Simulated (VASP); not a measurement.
Write the native input for VASP 6.6.1 that does the following.

```yaml
Task: single point
Functional: r2SCAN
Potentials_or_basis: VASP PAW PBE potentials, release 64 (Rb_sv, F, V_sv)
Cutoff: 520 eV
k_mesh: 5 × 5 × 1
Occupations: gaussian, width 0.0429 eV
Spin: no spin polarisation
Dipole_correction: yes
Electric_field_eV/Å: -0.186
Further_INCAR_settings: ALGO = Normal; EDIFF = 1e-06; NBANDS = 30; EFIELD = 0.186
```

Slab: RbVF3, a slab with vacuum.

```
CELL_PARAMETERS angstrom
-4.07174 0.00000 0.00000
0.07082 4.03971 0.00000
0.00000 0.00000 -19.31522
ATOMIC_POSITIONS crystal
Rb 0.01138 0.01417 0.55769
F 0.12216 0.52183 0.44007
F 0.54814 0.55754 0.55993
F 0.53326 0.97898 0.44951
V 0.57334 0.48540 0.45473
```

The cell was built by a generator and needn't be a form met in nature.

These files were run (other wordings do the same):

POSCAR

```
RbVF3
1.0
   -4.0717410000      0.0000000000      0.0000000000
    0.0708190000      4.0397120000      0.0000000000
    0.0000000000      0.0000000000    -19.3152245200
Rb F V
1 3 1
Direct
    0.0113830000      0.0141710000      0.5576896100
    0.1221590000      0.5218290000      0.4400673700
    0.5481450000      0.5575390000      0.5599326300
    0.5332580000      0.9789850000      0.4495118000
    0.5733350000      0.4853980000      0.4547345700
```

INCAR.step1

```
SYSTEM = RbVF3
PREC = Accurate
ENCUT = 520
ISMEAR = 0
SIGMA = 0.0429
LREAL = .False.
LASPH = .True.
NELM = 100
LDIPOL = .True.
IDIPOL = 3
DIPOL = 0.5 0.5 0.492
EFIELD = 0.186
NBANDS = 30
GGA = PE
ALGO = Normal
EDIFF = 1E-4
LWAVE = .True.
LCHARG = .False.
```

INCAR.step2

```
SYSTEM = RbVF3
PREC = Accurate
ENCUT = 520
EDIFF = 1E-6
ISMEAR = 0
SIGMA = 0.0429
LREAL = .False.
LASPH = .True.
NELM = 100
ALGO = Normal
ISIF = 2
LWAVE = .False.
LCHARG = .False.
LDIPOL = .True.
IDIPOL = 3
DIPOL = 0.5 0.5 0.492
METAGGA = R2SCAN
LMIXTAU = .True.
EFIELD = 0.186
NBANDS = 30
ISTART = 1
```

KPOINTS

```
regular mesh
0
Gamma
  5 5 1
  0 0 0
```

Potentials or basis: VASP PAW PBE potentials, release 64 (Rb_sv, F, V_sv).

The run is started by

```sh
$ cat potpaw_PBE.64/Rb_sv/POTCAR potpaw_PBE.64/F/POTCAR potpaw_PBE.64/V_sv/POTCAR > POTCAR
$ cp INCAR.step1 INCAR
$ mpirun -np 1 vasp_std > vasp.out
$ cp INCAR.step2 INCAR
$ mpirun -np 1 vasp_std > vasp.out
```

It gave:

```
Largest force          : 2.523 eV/Å
Band gap on the k mesh : none (metal or under the smearing width)
```

Caveat: the PAW data sets were made with another functional, which shifts forces and pressure a little; an odd number of electrons without spin polarisation forces a metal; a magnetic or distorted state may lie lower; the run has no spin polarisation; semilocal functionals often make such compounds metallic where correlation or magnetic order opens a gap, which also shifts bond lengths.

Wall time 14 min on 1 thread of Intel(R) Xeon(R) Platinum 8488C (Sapphire Rapids), with other jobs on the host, peak memory 0.46 GiB.
